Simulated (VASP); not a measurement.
All values below come from PBE GGA, VASP's PBE PAW potentials (set 64) (plane waves; VASP).

A VASP calculation is set up with these files.

### INCAR
```
GGA=PE
SIGMA=0.05   ! width (eV)
LMAXMIX=4   ! l cut-off of mixed one-centre charges
LASPH=T   ! aspherical one-centre terms
LREAL=Auto   ! projection in real space or not
LWAVE=F
PREC=Accurate
SYSTEM=Bi2S3
ALGO=Normal
ISIF=2
EDIFF=1E-6
LCHARG=F
ENCUT=210   ! plane-wave cut-off (eV)
NELM=100
ISMEAR=-1   ! Fermi-Dirac
```

### KPOINTS
```
Automatic mesh
0
Gamma
1 3 1
0 0 0
```

### POSCAR
```
Bi2S3
1
   11.8185060000     0.0000000000     0.0000000000
    0.0000000000     4.0753470000     0.0000000000
    0.0000000000     0.0000000000    11.3771360000
Bi S
8 12
Direct
  0.0175500000   0.2500000000   0.3263400000
  0.9824500000   0.7500000000   0.6736600000
  0.4824500000   0.7500000000   0.8263400000
  0.5175500000   0.2500000000   0.1736600000
  0.1564700000   0.7500000000   0.0326400000
  0.8435300000   0.2500000000   0.9673600000
  0.3435300000   0.2500000000   0.5326400000
  0.6564700000   0.7500000000   0.4673600000
  0.4517900000   0.7500000000   0.3712500000
  0.5482100000   0.2500000000   0.6287500000
  0.0482100000   0.2500000000   0.8712500000
  0.9517900000   0.7500000000   0.1287500000
  0.1216000000   0.7500000000   0.4435500000
  0.8784000000   0.2500000000   0.5564500000
  0.3784000000   0.2500000000   0.9435500000
  0.6216000000   0.7500000000   0.0564500000
  0.7106400000   0.2500000000   0.3086600000
  0.2893600000   0.7500000000   0.6913400000
  0.7893600000   0.7500000000   0.8086600000
  0.2106400000   0.2500000000   0.1913400000
```

POTCAR, in this order: Bi_d S (PBE.64 set). Program: vasp_std.

The run wrote:

**OSZICAR**
```
       N       E                     dE             d eps       ncg     rms          rms(c)
DAV:   1     0.141415964389E+04    0.14142E+04   -0.58767E+04   548   0.880E+02
DAV:   2     0.518102967930E+02   -0.13623E+04   -0.13190E+04   530   0.310E+02
DAV:   3    -0.876152825475E+02   -0.13943E+03   -0.13676E+03   536   0.114E+02
DAV:   4    -0.927840238689E+02   -0.51687E+01   -0.51178E+01   544   0.217E+01
DAV:   5    -0.930200560231E+02   -0.23603E+00   -0.23560E+00   632   0.407E+00    0.207E+01
DAV:   6    -0.866590632056E+02    0.63610E+01   -0.14390E+01   541   0.108E+01    0.149E+01
DAV:   7    -0.868233795823E+02   -0.16432E+00   -0.30333E+00   528   0.341E+00    0.723E+00
DAV:   8    -0.868279815249E+02   -0.46019E-02   -0.27159E-01   517   0.189E+00    0.766E-01
DAV:   9    -0.868230001168E+02    0.49814E-02   -0.39064E-02   552   0.645E-01    0.476E-01
DAV:  10    -0.868242968950E+02   -0.12968E-02   -0.73117E-03   517   0.189E-01    0.208E-01
DAV:  11    -0.868253069904E+02   -0.10101E-02   -0.67876E-04   512   0.911E-02    0.134E-01
DAV:  12    -0.868255917781E+02   -0.28479E-03   -0.42097E-04   488   0.552E-02    0.397E-02
DAV:  13    -0.868256373459E+02   -0.45568E-04   -0.98791E-05   536   0.288E-02    0.344E-02
DAV:  14    -0.868256480981E+02   -0.10752E-04   -0.18133E-05   448   0.115E-02    0.129E-02
DAV:  15    -0.868256521574E+02   -0.40592E-05   -0.70091E-06   424   0.726E-03    0.761E-03
DAV:  16    -0.868256522509E+02   -0.93529E-07   -0.76183E-07   344   0.261E-03
   1 F= -.86825652E+02 E0= -.86825652E+02  d E =-.254255E-06
```

OUTCAR:
```
------------------------ aborting loop because EDIFF is reached ----------------------------------------
  FORCE on cell =-STRESS in cart. coord.  units (eV):
  Direction    XX          YY          ZZ          XY          YZ          ZX
  --------------------------------------------------------------------------------------
  Total      -36.3631722    -36.3983089    -38.9925397      0.0000000     -0.0000000      0.0000000
  in kB     -106.3193279   -106.4220611   -114.0071221      0.0000000     -0.0000000      0.0000000
  external PRESSURE =    -108.9161704 kB  Pullay stress =       0.0000000 kB
  volume of cell :      547.97
      direct lattice vectors                 reciprocal lattice vectors
    11.818506000  0.000000000  0.000000000     0.084613064  0.000000000  0.000000000
     0.000000000  4.075347000  0.000000000     0.000000000  0.245377878  0.000000000
     0.000000000  0.000000000 11.377136000     0.000000000  0.000000000  0.087895583
 POSITION                                       TOTAL-FORCE (eV/Angst)
 -----------------------------------------------------------------------------------
      0.20741      1.01884      3.71281         0.359355     -0.000000      0.081882
     11.61109      3.05651      7.66432        -0.359355     -0.000000     -0.081882
      5.70184      3.05651      9.40138        -0.359355      0.000000      0.081882
      6.11667      1.01884      1.97575         0.359355     -0.000000     -0.081882
      1.84924      3.05651      0.37135        -0.190431      0.000000      0.285363
      9.96926      1.01884     11.00579         0.190431      0.000000     -0.285363
      4.06001      1.01884      6.05992         0.190431     -0.000000      0.285363
      7.75849      3.05651      5.31722        -0.190431      0.000000     -0.285363
      5.33948      3.05651      4.22376         0.083375     -0.000000      0.059165
      6.47902      1.01884      7.15337        -0.083375     -0.000000     -0.059165
      0.56977      1.01884      9.91233        -0.083375     -0.000000      0.059165
     11.24874      3.05651      1.46481         0.083375     -0.000000     -0.059165
      1.43713      3.05651      5.04633        -0.094260     -0.000000     -0.028168
     10.38138      1.01884      6.33081         0.094260      0.000000      0.028168
      4.47212      1.01884     10.73490         0.094260     -0.000000     -0.028168
      7.34638      3.05651      0.64224        -0.094260     -0.000000      0.028168
      8.39870      1.01884      3.51167        -0.258993      0.000000      0.277500
      3.41980      3.05651      7.86547         0.258993     -0.000000     -0.277500
      9.32906      3.05651      9.20023         0.258993     -0.000000      0.277500
      2.48945      1.01884      2.17690        -0.258993      0.000000     -0.277500
 -----------------------------------------------------------------------------------
    total drift:                                0.000000     -0.000000      0.000000
  FREE ENERGIE OF THE ION-ELECTRON SYSTEM (eV)
  ---------------------------------------------------
  free  energy   TOTEN  =       -86.8256522509 eV

  energy  without entropy=      -86.8256519966  energy(sigma->0) =      -86.82565212
```
(Selected blocks of OUTCAR.)

At this cut-off the stress carries a Pulay error, which pulls relaxed volumes low.

The structure comes from a computed database's Bi2S3 entry (space group Pnma). The cell was not relaxed at this level. The k-mesh is coarse (spacing up to 0.55 per Å, 2π included), so the numbers may not be converged in it. The run is one of a series of settings (ENCUT = 210 against the base run), some of them coarse on purpose.
